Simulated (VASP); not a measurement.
Method: PBE GGA with D3 dispersion (Becke-Johnson damping), VASP's PBE PAW potentials (set 64) (plane waves; VASP).

A VASP calculation is set up with these files.

File KPOINTS:
```
Automatic
0
G
  11 11 1
```

POSCAR:
```
C on Co
2.460
  1.0000000000   0.0000000000   0.0000000000
 -0.5000000000   0.8660252033   0.0000000000
  0.0000000000   0.0000000000   9.7581300813
Co C
4 2
Direct
  0.6666670000   0.3333330000   0.3098245141
  0.6666670000   0.3333330000   0.4768214240
  0.3333330000   0.6666670000   0.3910936269
  0.3333330000   0.6666670000   0.5577679639
  0.0000000000   0.0000000000   0.6990112148
  0.6666670000   0.3333330000   0.6989952563
```

**INCAR**
```
! general
SYSTEM  = C on Co
PREC    = Normal
ENCUT   = 450
LREAL   = Auto
LASPH   = .TRUE.
SYMPREC = 1E-4

! electronic loop
EDIFF   = 1E-6
NELM    = 100
NELMIN  = 4
ALGO    = Normal
LMAXMIX = 4

! smearing
ISMEAR  = 1
SIGMA   = 0.1

! functional
GGA     = PE
IVDW    = 12

! spin
ISPIN   = 2
MAGMOM  = 4*1.7 2*0.0

! output
LWAVE   = .FALSE.
LCHARG  = .FALSE.
LORBIT  = 11
LVHAR   = .TRUE.

! other
LDIPOL  = .TRUE.
IDIPOL  = 3
DIPOL   = 0.5 0.5 0.5
```

POTCAR, in this order: Co C (PBE.64 set). Program: vasp_std. Read from the step before: WAVECAR.

What VASP printed:

**OUTCAR**
```
 ion  position               nearest neighbor table
   1  0.667  0.333  0.310-   3 2.41   3 2.41   3 2.41
   2  0.667  0.333  0.477-   4 2.41   4 2.41   4 2.41   3 2.50   3 2.50   3 2.50
   3  0.333  0.667  0.391-   1 2.41   1 2.41   1 2.41   2 2.50   2 2.50   2 2.50
   4  0.333  0.667  0.558-   2 2.41   2 2.41   2 2.41
   5  0.000  0.000  0.699-   6 1.42   6 1.42   6 1.42
   6  0.667  0.333  0.699-   5 1.42   5 1.42   5 1.42
  LATTYP: Found a hexagonal cell.
 ALAT       =     2.4600000000
 C/A-ratio  =     9.7581300813
 Subroutine PRICEL returns:
 Original cell was already a primitive cell.
 Subroutine GETGRP returns: Found  6 space group operations
The static configuration has the point symmetry C_3v.
The dynamic configuration has the point symmetry C_3v.
The overall configuration has the point symmetry C_3v.
 Subroutine INISYM returns: Found  6 space group operations
 Subroutine IBZKPT returns following result:
 Found     16 irreducible k-points:

 Following reciprocal coordinates:
            Coordinates               Weight
  0.000000  0.000000  0.000000      1.000000
  0.090909  0.000000  0.000000      6.000000
  0.181818  0.000000  0.000000      6.000000
  0.272727  0.000000  0.000000      6.000000
  0.363636  0.000000  0.000000      6.000000
  0.454545  0.000000  0.000000      6.000000
  0.090909  0.090909  0.000000      6.000000
  0.181818  0.090909  0.000000     12.000000
  0.272727  0.090909  0.000000     12.000000
  0.363636  0.090909  0.000000     12.000000
  0.454545  0.090909  0.000000      6.000000
  0.181818  0.181818  0.000000      6.000000
  0.272727  0.181818  0.000000     12.000000
  0.363636  0.181818  0.000000     12.000000
  0.272727  0.272727  0.000000      6.000000
  0.363636  0.272727  0.000000      6.000000
   k-points           NKPTS =     16   k-points in BZ     NKDIM =     16   number of bands    NBANDS=     29
   number of dos      NEDOS =    301   number of ions     NIONS =      6
...
```

File OSZICAR:
```
       N       E                     dE             d eps       ncg     rms          rms(c)
DAV:   1    -0.451859998944E+02   -0.45186E+02   -0.32587E-03  3026   0.866E-01    0.238E-01
DAV:   2    -0.452406572998E+02   -0.54657E-01   -0.43269E-01  2801   0.101E+01    0.261E+00
DAV:   3    -0.451869819880E+02    0.53675E-01   -0.37617E-01  2666   0.835E+00    0.649E-01
DAV:   4    -0.451854833777E+02    0.14986E-02   -0.69509E-03  2478   0.146E+00    0.643E-02
DAV:   5    -0.451855696734E+02   -0.86296E-04   -0.84872E-04  2728   0.451E-01    0.132E-01
DAV:   6    -0.451854972541E+02    0.72419E-04   -0.32322E-04  2313   0.338E-01    0.155E-02
DAV:   7    -0.451854987867E+02   -0.15326E-05   -0.26712E-05  2242   0.699E-02    0.119E-02
DAV:   8    -0.451854986322E+02    0.15448E-06   -0.25171E-06  1210   0.267E-02
   1 F= -.46773786E+02 E0= -.46773542E+02  d E =-.734907E-03  mag=     6.6710
```

### OUTCAR
```
------------------------ aborting loop because EDIFF is reached ----------------------------------------
 Edisp (eV)   -1.58829
  FORCE on cell =-STRESS in cart. coord.  units (eV):
  Direction    XX          YY          ZZ          XY          YZ          ZX
  --------------------------------------------------------------------------------------
  Total      -0.65162    -0.65162    -0.01098     0.00000    -0.00000     0.00000
  in kB      -8.29860    -8.29860    -0.13985     0.00000    -0.00000     0.00000
  external pressure =       -5.58 kB  Pullay stress =        0.00 kB
  volume of cell :      125.81
      direct lattice vectors                 reciprocal lattice vectors
     2.460000000  0.000000000  0.000000000     0.406504065  0.234695286  0.000000000
    -1.230000000  2.130422000  0.000000000     0.000000000  0.469390571  0.000000000
     0.000000000  0.000000000 24.005000000     0.000000000  0.000000000  0.041657988
 POSITION                                       TOTAL-FORCE (eV/Angst)
 -----------------------------------------------------------------------------------
      1.23000      0.71014      7.43734        -0.000000      0.000000     -0.000366
      1.23000      0.71014     11.44610         0.000000      0.000000      0.015846
     -0.00000      1.42028      9.38820         0.000000      0.000000     -0.022908
     -0.00000      1.42028     13.38922         0.000000      0.000000      0.004284
      0.00000      0.00000     16.77976         0.000000     -0.000000      0.000157
      1.23000      0.71014     16.77938        -0.000000      0.000000      0.002987
 -----------------------------------------------------------------------------------
    total drift:                               -0.000231      0.000132      0.027797
  FREE ENERGIE OF THE ION-ELECTRON SYSTEM (eV)
  ---------------------------------------------------
  free  energy   TOTEN  =       -46.7737864788 eV

  energy  without entropy=      -46.7730515722  energy(sigma->0) =      -46.77354151

 total charge

# of ion       s       p       d       tot
------------------------------------------
    1        0.499   0.439   7.248   8.186
    2        0.502   0.551   7.288   8.340
    3        0.501   0.549   7.287   8.337
    4        0.501   0.442   7.258   8.201
    5        0.867   1.792   0.000   2.659
    6        0.867   1.792   0.000   2.659
--------------------------------------------------
tot          3.737   5.566  29.080  38.383

 magnetization (x)

# of ion       s       p       d       tot
------------------------------------------
    1       -0.010  -0.047   1.789   1.731
    2       -0.016  -0.057   1.709   1.636
    3       -0.016  -0.057   1.706   1.633
    4       -0.010  -0.046   1.770   1.715
    5       -0.000  -0.000   0.000  -0.000
    6        0.000   0.001   0.000   0.001
--------------------------------------------------
tot         -0.051  -0.208   6.974   6.715
```
(Selected blocks of OUTCAR.)

At this cut-off the stress carries a Pulay error, which pulls relaxed volumes low.

The cell is a graphene sheet on a four-layer cobalt slab, with the cobalt strained to graphene's in-plane lattice. Both carbon atoms sit over hollow sites, where the sheet stays far from the metal and carries almost no moment. This isn't the stable registry: graphene binds closely to Co(0001) with one carbon atop a cobalt atom. VASP warned that the highest band is occupied, so more bands are needed.
